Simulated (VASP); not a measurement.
**Ti2NO (a cell with a defect): relaxation of cell and atoms with PBE**

Ti2NO (a cell with a defect):

```xyz
8
Lattice="4.2400 0.0000 0.0000 0.0000 4.2400 0.0000 0.0000 0.0000 4.2400" Properties=species:S:1:pos:R:3 pbc="T T T"
Ti    0.0000    0.0000    0.0000
Ti    0.0000    2.1200    2.1200
Ti    2.1200    0.0000    2.1200
Ti    2.1200    2.1200    0.0000
N     0.0000    2.1200    0.0000
N     0.0000    0.0000    2.1200
O     2.1200    2.1200    2.1200
O     2.1200    0.0000    0.0000
```

The cell was built by a generator and needn't be a form met in nature.

| Quantity | Value |
| --- | --- |
| Program | VASP 6.6.1 |
| Task | relaxation of cell and atoms |
| Functional | PBE |
| Potentials or basis | VASP PAW PBE potentials, release 64 (Ti_sv, N, O) |
| Cutoff | 600 eV |
| k mesh | 10 × 10 × 10 |
| Occupations | methfessel-paxton, width 0.2 eV |
| Spin | no spin polarisation |
| Further INCAR settings | ALGO = Fast; EDIFF = 1e-06; IBRION = 2; EDIFFG = -0.005; NSW = 40; ISIF = 3 |

* Relaxed volume: 9.69 Å³/atom
* Relaxed cell: a = 4.266 Å, b = 4.264 Å, c = 4.264 Å, α = 90.00°, β = 90.00°, γ = 90.00°
* Space group after relaxing (to 0.05 Å): P4/mmm (No. 123)
* Energy gained by relaxing: 2.3 meV/atom
* Ionic steps: 3
* Pressure after relaxing: 0.0 GPa
* Band gap on the k mesh: none (metal or under the smearing width)

Stress tensor (GPa, compression positive):
```
 0.06  0.00  0.00
 0.00 -0.04  0.00
 0.00  0.00 -0.04
```

Step by step:
```tsv
step	energy change (eV)	largest force (eV/Å)	pressure (GPa)	volume (Å³)
1	0.0000	0.0000	4.44	76.23
2	0.0072	0.0000	-4.92	79.17
3	-0.0182	0.0000	-0.01	77.56
```

Final structure:
```yaml
crystal:
  lattice:
    - [4.26587, 0.00000, 0.00000]
    - [0.00000, 4.26394, 0.00000]
    - [0.00000, 0.00000, 4.26394]
  atoms:
    - { symbol: Ti, position: [0.00000, 0.00000, 0.00000] }
    - { symbol: Ti, position: [0.00000, 0.50000, 0.50000] }
    - { symbol: Ti, position: [0.50000, 0.00000, 0.50000] }
    - { symbol: Ti, position: [0.50000, 0.50000, 0.00000] }
    - { symbol: N, position: [0.00000, 0.50000, 0.00000] }
    - { symbol: N, position: [0.00000, 0.00000, 0.50000] }
    - { symbol: O, position: [0.50000, 0.50000, 0.50000] }
    - { symbol: O, position: [0.50000, 0.00000, 0.00000] }
```

Levels at points of the mesh, in eV from the Fermi level:
```csv
k point,band 33,band 34,band 35,band 36,band 37,band 38
"(0.00, 0.00, 0.00)",-3.29,-2.73,-2.73,-0.85,-0.85,-0.84
"(0.50, 0.00, 0.00)",-2.35,-2.09,-0.07,-0.07,0.65,0.65
"(0.00, 0.50, 0.00)",-2.22,-2.22,0.19,0.19,0.25,0.25
"(0.50, 0.50, 0.00)",0.21,0.21,0.63,0.64,0.72,0.72
"(0.00, 0.50, 0.50)",0.24,0.24,0.64,0.65,0.70,0.72
"(0.50, 0.50, 0.50)",1.08,1.09,1.27,1.27,1.31,1.33
```

Run time: 7.4 min on 4 MPI ranks on Intel(R) Xeon(R) 6975P-C (Granite Rapids), with other jobs on the host, peak memory 0.5 GiB a rank.

Caveat: semilocal functionals often make such compounds metallic where correlation or magnetic order opens a gap, which also shifts bond lengths.
